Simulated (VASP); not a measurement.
Method: PBE GGA, VASP's PBE PAW potentials (set 64) (plane waves; VASP).

VASP input:

**INCAR**
```
ALGO = Normal
EDIFF = 1E-6
ENCUT = 520
GGA = PE
ISMEAR = 0
LASPH = .TRUE.
LCHARG = .FALSE.
LMAXMIX = 4
LREAL = .FALSE.
LWAVE = .TRUE.
NELM = 100
PREC = Accurate
SIGMA = 0.05
SYSTEM = CdI2
```

**KPOINTS**
```
Automatic mesh
0
Gamma
4 4 2
0 0 0
```

POSCAR:
```
CdI2
1.0
  2.1683913082  -3.7557642234   0.0000000000
  2.1683913082   3.7557642234   0.0000000000
  0.0000000000   0.0000000000   7.5628101493
Cd I
1 2
Cart
  2.1683913082  -3.7557642234   0.0000000000
  2.1683913082   1.2519239116   1.7211741759
  2.1683913082  -1.2519239116   5.8416359734
```

POTCAR, in this order: Cd I (PBE.64 set). Program: vasp_std.

Output of the run:

**OSZICAR**
```
       N       E                     dE             d eps       ncg     rms          rms(c)
DAV:   1     0.166075958819E+03    0.16608E+03   -0.11234E+04   272   0.128E+03
DAV:   2     0.399988533258E+01   -0.16208E+03   -0.15931E+03   342   0.275E+02
DAV:   3    -0.573005411552E+01   -0.97299E+01   -0.97159E+01   307   0.693E+01
DAV:   4    -0.589590001114E+01   -0.16585E+00   -0.16583E+00   432   0.830E+00
DAV:   5    -0.589648509453E+01   -0.58508E-03   -0.58508E-03   326   0.513E-01    0.583E+00
DAV:   6    -0.555744313014E+01    0.33904E+00   -0.72646E-01   286   0.863E+00    0.499E+00
DAV:   7    -0.552846608377E+01    0.28977E-01   -0.22973E-01   312   0.309E+00    0.217E+00
DAV:   8    -0.552835052193E+01    0.11556E-03   -0.27499E-02   294   0.195E+00    0.399E-01
DAV:   9    -0.552827418591E+01    0.76336E-04   -0.32490E-03   338   0.639E-01    0.116E-01
DAV:  10    -0.552828839863E+01   -0.14213E-04   -0.39392E-04   301   0.213E-01    0.368E-02
DAV:  11    -0.552830671300E+01   -0.18314E-04   -0.45022E-05   330   0.580E-02    0.172E-02
DAV:  12    -0.552830702035E+01   -0.30735E-06   -0.22955E-06   290   0.140E-02
   1 F= -.55283070E+01 E0= -.55283070E+01  d E =-.136666E-11
```

**OUTCAR**
```
------------------------ aborting loop because EDIFF is reached ----------------------------------------
  FORCE on cell =-STRESS in cart. coord.  units (eV):
  Direction    XX          YY          ZZ          XY          YZ          ZX
  --------------------------------------------------------------------------------------
  Total        0.0902441      0.0902441     -0.0025679      0.0000000     -0.0000000      0.0000000
  in kB        1.1737620      1.1737622     -0.0333992      0.0000000     -0.0000000      0.0000000
  external PRESSURE =       0.7713750 kB  Pullay stress =       0.0000000 kB
  volume of cell :      123.18
      direct lattice vectors                 reciprocal lattice vectors
     2.168391308 -3.755764223  0.000000000     0.230585687 -0.133128698  0.000000000
     2.168391308  3.755764223  0.000000000     0.230585687  0.133128698  0.000000000
     0.000000000  0.000000000  7.562810149     0.000000000  0.000000000  0.132225982
  FREE ENERGIE OF THE ION-ELECTRON SYSTEM (eV)
  ---------------------------------------------------
  free  energy   TOTEN  =        -5.5283070203 eV

  energy  without entropy=       -5.5283070203  energy(sigma->0) =       -5.52830702
```
(Selected blocks of OUTCAR.)

Without a dispersion term in the relaxation, distances and binding between the weakly bound layers, chains or molecules are unreliable, and so is what depends on them.

The compound is CdI2 in the 1T layered structure. It was relaxed first, which changed the volume by +15 %.
